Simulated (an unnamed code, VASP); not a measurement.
# Si13Ge24O34 (amorphous SiO2 against Ge(100), 9.0 A): VASP beside the unnamed code, part 2 of 2

Aim: how closely do two programs agree when they are given the same cell, functional and k mesh? Of the first pair: The structure shown is the start of the unnamed-code relaxation below; VASP solves that cell, so the two are compared at the walk's first step.

VASP 6.6.1 and the unnamed code.

So far: Set-up; the unnamed code: relaxation, PBE; VASP: single point, PBE, start cell, pair 1.

## (3) VASP: single point, PBE, start cell, pair 1 (continued)

Level of this step: PBE; plane waves and PAW (Ge_d, Si, O) (VASP).

Numbers of over 12 decimals in the logs are rounded to 6 here.

OUTCAR, selected parts (step 3):

```text
  FREE ENERGIE OF THE ION-ELECTRON SYSTEM (eV)
  ---------------------------------------------------
  free  energy   TOTEN  =      -921.0019010741 eV

  energy  without entropy=     -920.9213468688  energy(sigma->0) =     -920.96162397

[... 1 further part left out ...]
```

The gap is under twice the smearing width, so the edge states are partly filled and the run can't tell a small gap from a semimetal.

## (4) Differences

Known differences besides the potentials themselves: the cutoff is 420 eV in the unnamed code and 520 eV in VASP (PREC = Accurate, projectors in real space). Total energies have different zeros and are not compared.

Forces on 10 of the 142 atoms, those with the largest forces and the largest differences (eV/Å; atoms numbered as in POSCAR):

```tsv
atom	unnamed code x, y, z	VASP x, y, z
Ge2	0.201, 0.089, -1.051	0.186, 0.084, -1.021
Ge8	0.206, 0.009, -0.796	0.195, 0.030, -0.812
Ge15	-0.416, 0.881, -0.304	-0.415, 0.881, -0.309
Ge26	-0.058, -0.155, 0.829	-0.068, -0.148, 0.829
Ge32	-0.071, -0.868, -0.060	-0.069, -0.877, -0.050
Ge35	0.168, -0.132, -1.115	0.183, -0.130, -1.126
Si64	-0.489, -0.189, 0.131	-0.396, -0.151, 0.122
O86	0.795, 0.854, -0.242	0.796, 0.850, -0.251
O131	0.166, -0.421, 0.078	0.262, -0.712, 0.100
O138	-0.098, 0.261, 0.081	-0.308, 0.491, 0.078
```

The forces differ by 27 meV/Å r.m.s., which is 10.4 % of the r.m.s. force of 0.263 eV/Å (both taken over all components).

## (5) the unnamed code: relaxation, PBE

This run makes the geometry at which the two programs are then compared. The cell compared in this pair holds 2476.67 Å³, against 2499.54 Å³ for the pair before.

The structure compared here is the end of the unnamed-code relaxation.

This is the run of step 2 again, met here at its other cell.

## (6) VASP: single point, PBE, cell relaxed in part, pair 2

The same cell, functional, mesh and smearing now go to VASP, with its own data sets.

INCAR reads:

```
SYSTEM = Si13Ge24O34
PREC = Accurate
ENCUT = 600
EDIFF = 1E-06
NELM = 120
ISMEAR = -1
SIGMA = 0.025
LREAL = Auto
ALGO = Normal
GGA = PE
NBANDS = 691
LORBIT = 11
LWAVE = .FALSE.
LCHARG = .FALSE.
ISIF = 2
LASPH = .TRUE.
GGA_COMPAT = .FALSE.
EFERMI = MIDGAP
```

POSCAR reads:

```
Si13Ge24O34
1.0
   11.4400000000      0.0000000000      0.0000000000
    0.0000000000     11.4400000000      0.0000000000
    0.0000000000      0.0000000000     18.9241570000
Ge Si O
48 26 68
Direct
    0.0070800000      0.0093900000      0.2583600000
    0.2257900000      0.1582700000      0.0341400000
    0.9795900000      0.2616800000      0.1040000000
    0.1254800000      0.3775100000      0.1707500000
    0.2697800000      0.9907500000      0.1215200000
    0.3708700000      0.1167800000      0.2076200000
    0.2484600000      0.2731500000      0.2642500000
    0.3580500000      0.4225600000      0.0083500000
    0.1166300000      0.1512300000      0.3368400000
    0.9219900000      0.1791100000      0.3947200000
    0.2203600000      0.0262900000      0.4244400000
    0.3643300000      0.3918000000      0.3525000000
    0.9993700000      0.4825700000      0.2596800000
    0.0929300000      0.6471600000      0.0169700000
    0.9699400000      0.7621600000      0.1036500000
    0.1104900000      0.8777900000      0.1776100000
    0.2265200000      0.5342300000      0.0998400000
    0.3635100000      0.6402100000      0.1799200000
    0.2283100000      0.7517100000      0.2611500000
    0.4481800000      0.9422700000      0.0446900000
    0.1196000000      0.6100600000      0.3377800000
    0.9938600000      0.7174000000      0.4379100000
    0.2324100000      0.5444300000      0.4814400000
    0.3346900000      0.8720700000      0.3542500000
    0.4869900000      0.9864500000      0.2859800000
    0.6240600000      0.0998300000      0.0487800000
    0.4852500000      0.2249800000      0.1169400000
    0.5918400000      0.3748000000      0.1909800000
    0.7454200000      0.9843400000      0.1318800000
    0.8655100000      0.1328900000      0.1901200000
[... 106 atom lines left out ...]
    0.4721200000      0.7388600000      0.6367000000
    0.9562800000      0.5943300000      0.7524500000
    0.6164500000      0.9082300000      0.8557000000
    0.4636900000      0.8931500000      0.7420200000
    0.6436000000      0.5205700000      0.4068900000
    0.2303300000      0.3881000000      0.5029300000
```

KPOINTS reads:

```
Automatic mesh
0
Gamma
1 1 1
0 0 0
```

Potentials, in the order of the species: Ge_d, Si and O (PBE family, release 64).

Run with:

```sh
> export OMP_NUM_THREADS=3
> mpirun -np 1 vasp_gam
```

What it wrote:

```text
[... set-up lines as in an earlier step ...]
 entering main loop
       N       E                     dE             d eps       ncg     rms          rms(c)
DAV:   1     0.398170666120E+05    0.39817E+05   -0.41185E+05  1614   0.466E+03
DAV:   2     0.899481269100E+04   -0.30822E+05   -0.29506E+05  1382   0.127E+03
DAV:   3     0.615896428080E+03   -0.83789E+04   -0.79791E+04  1438   0.402E+02
DAV:   4    -0.906692114989E+03   -0.15226E+04   -0.14556E+04  1633   0.176E+02
[...]
DAV:  21    -0.924412632513E+03   -0.18292E-06   -0.15382E-05  1340   0.168E-02    0.247E-03
DAV:  22    -0.924412633505E+03   -0.99192E-06   -0.10870E-05  1132   0.100E-02    0.192E-03
DAV:  23    -0.924412633689E+03   -0.18402E-06   -0.21115E-06   876   0.633E-03
   1 F= -.92441263E+03 E0= -.92441183E+03  d E =-.160040E-02
```

From OUTCAR (step 6):

```text
  FREE ENERGIE OF THE ION-ELECTRON SYSTEM (eV)
  ---------------------------------------------------
  free  energy   TOTEN  =      -924.4126336891 eV

  energy  without entropy=     -924.4110332929  energy(sigma->0) =     -924.41183349

[... 1 part as in an earlier step ...]
```

The run ends at a pressure of 0.31 GPa, with forces up to 0.15 eV/Å.

## (7) Side by side

What differs besides the data sets and the points named for the pairs above, as far as they apply: the cutoff is 420 eV in the unnamed code and 600 eV in VASP (PREC = Accurate, projectors in real space). Total energies have different zeros and are not compared.

Both answers:

```tsv
quantity	unnamed code	VASP	difference
pressure (GPa)	0.39	0.31	+0.08
gap on the k mesh (eV)	0.309	0.306	+0.003
```

The largest component of a force difference here is 132 meV/Å. A gap on the mesh is an upper bound, since the band edges may lie between its points.

## (8) What came out

| Item | Value |
| --- | --- |
| r.m.s. force difference (single point, PBE, start cell, pair 1) | 10 % of the r.m.s. force |
| r.m.s. force difference (single point, PBE, cell relaxed in part, pair 2) | 19 meV/Å |

**Reading.** The r.m.s. force difference is 10 % of the r.m.s. force (single point, PBE, start cell, pair 1), beyond the 3 % picked in this series as the mark of a large difference. What causes the difference of the single point, PBE, start cell, pair 1 pair stays open here. What causes the difference of the single point, PBE, cell relaxed in part, pair 2 pair stays open here. How closely two codes agree says nothing of how well the functional describes the real material.

[Lines on the potential files, build, host, timing and source positions are cut from VASP's logs without a mark.]

[Logs are printed without paths, hosts, clocks, repeated set-up lines and the standing remarks that a program may print on its own settings, such as how far it seeks lower states.]

[Hosts, paths, dates, database ids (printed as entryN), source tags and the programs' standing remarks are cut or masked in the printed files.]

[VASP runs that did not converge can be left out without a line of their own.]
